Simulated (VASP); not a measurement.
The system is MgSe.

```
Mg Se
1.0
     0.00000    3.36731    3.88600
     1.97913    0.00000    3.88600
     1.97913    3.36731    0.00000
Mg Se
1 1
Direct
  0.00000 0.00000 0.00000
  0.50000 0.50000 0.50000
```

The cell was built by a generator and needn't be a form met in nature.

| Property | Result |
| --- | --- |
| Program | VASP 6.6.1 |
| Task | relaxation of cell and atoms |
| Functional | PBE |
| Potentials or basis | VASP PAW PBE potentials, release 64 (Mg, Se) |
| Cutoff | 520 eV |
| k mesh | 5 × 5 × 5 |
| Occupations | gaussian, width 0.15 eV |
| Spin | no spin polarisation |

At the start: pressure 33.8 GPa; volume 25.90 Å³/atom.

Task: Where does the relaxation end?

Result: Over 21 steps the energy falls by 1960.0 meV/atom and the volume is 20.86 Å³/atom (-19.5 %); space group Fm-3m (No. 225, to 0.05 Å).

The path:
| step | energy change (eV) | largest force (eV/Å) | pressure (GPa) | volume (Å³) |
| --- | --- | --- | --- | --- |
| 1 | 0.0000 | 0.0000 | 33.78 | 51.80 |
| 2 | -1.1738 | 0.0000 | -8.76 | 91.91 |
| 3 | -1.4913 | 0.0000 | -9.18 | 86.76 |
| 4 | -1.8345 | 0.0000 | -9.37 | 81.86 |
| 5 | -2.8628 | 0.0000 | -6.06 | 66.94 |
| 6 | -2.6508 | 0.0000 | 4.18 | 59.40 |
| 7 | -2.9125 | 0.0000 | -4.48 | 65.07 |
| 8 | -2.9186 | 0.0000 | -3.55 | 64.12 |
| 9 | -3.1243 | 0.0000 | -3.10 | 58.86 |
| 10 | -3.5581 | 0.0000 | 3.95 | 44.22 |
| 11 | -3.6352 | 0.0000 | 3.99 | 42.89 |
| 12 | -3.6538 | 0.0000 | 5.16 | 41.49 |
| 13 | -3.7819 | 0.0000 | 1.43 | 42.54 |
| 14 | -3.8586 | 0.0000 | -1.84 | 43.84 |
| 15 | -3.8667 | 0.0000 | -2.60 | 44.25 |
| 16 | -3.8678 | 0.0000 | -2.87 | 44.42 |
| 17 | -3.8983 | 0.0000 | -1.79 | 43.27 |
| 18 | -3.9126 | 0.0000 | -0.28 | 42.04 |
| 19 | -3.9128 | 0.0000 | -0.04 | 41.86 |
| 20 | -3.9169 | 0.0000 | -0.01 | 41.82 |
| 21 | -3.9201 | 0.0000 | 0.12 | 41.71 |

Final structure:
```xyz
2
Lattice="0.0000 2.7582 2.7542 2.7456 0.0000 2.7542 2.7456 2.7582 0.0000" Properties=species:S:1:pos:R:3 pbc="T T T"
Mg    0.0000    0.0000    0.0000
Se    2.7456    2.7582    2.7542
```

Caveat: the volume moved by over 15 % at a fixed basis, so the end points are rough.

Cost: the PBE cell relaxation behind this (2 atoms in its input) took 44 s (wall time) on one MPI rank of Intel Xeon 6975P-C (Granite Rapids). Command: `mpirun -np 1 vasp_std > vasp.out`. The host was shared with other jobs, which can slow a run.
